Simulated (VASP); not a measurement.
Here is the system:

```yaml
crystal:
  lattice:
    - [0.00000, 2.55920, 2.55920]
    - [2.55920, 0.00000, 2.55920]
    - [2.55920, 2.55920, 0.00000]
  atoms:
    - { symbol: Zr, position: [0.00000, 0.00000, 0.00000] }
    - { symbol: O, position: [0.25000, 0.25000, 0.25000] }
    - { symbol: O, position: [0.75000, 0.75000, 0.75000] }
```

All values below come from PBE GGA, VASP's PBE PAW potentials (set 64) (plane waves; VASP 6.6.1). Numerical set-up: 600 eV cut-off, 10×10×10 Γ-centred mesh, Gaussian smearing of 0.050 eV, potentials Zr_sv O.

Each row applies one change to this cell, which was relaxed at other settings and keeps the small stress of the first row; at a fixed cut-off the stress holds a Pulay part, so it need not integrate to ΔE exactly. Stress is in GPa, positive when the cell is compressed; gaps are those on the k-mesh, and 0.00 means metallic.

```tsv
change	ΔE (meV/atom)	σxx	σyy	σzz	largest shear component, with its sign (GPa)	largest force (eV/Å)	gap (eV)
none	0.0	-0.28	-0.28	-0.28	0.00	0.000	3.31
isotropic strain of +0.5 %	1.6	-3.69	-3.69	-3.69	0.00	0.000	3.27
isotropic strain of -0.5 %	2.1	3.38	3.38	3.38	0.00	0.000	3.35
isotropic strain of +1.0 %	6.8	-6.88	-6.88	-6.88	0.00	0.000	3.22
isotropic strain of -1.0 %	8.1	7.30	7.30	7.30	0.00	0.000	3.39
isotropic strain of +1.5 %	15.3	-9.85	-9.85	-9.85	0.00	0.000	3.18
isotropic strain of -1.5 %	18.1	11.48	11.48	11.48	0.00	0.000	3.43
isotropic strain of +2.0 %	27.0	-12.62	-12.62	-12.62	0.00	0.000	3.14
isotropic strain of -2.0 %	32.4	15.95	15.95	15.95	0.00	0.000	3.47
isotropic strain of +2.5 %	41.7	-15.19	-15.19	-15.19	0.00	0.000	3.10
isotropic strain of -2.5 %	51.3	20.73	20.73	20.73	0.00	0.000	3.51
isotropic strain of +3.0 %	59.4	-17.58	-17.58	-17.58	0.00	0.000	3.06
isotropic strain of -3.0 %	74.8	25.83	25.83	25.83	0.00	0.000	3.55
```

Failed runs are left out, and for metals the shear rows, which the mesh's noise covers.

The compound is ZrO2 in the fluorite structure, the high-temperature cubic form, which is unstable at 0 K; the monoclinic form is the stable one.
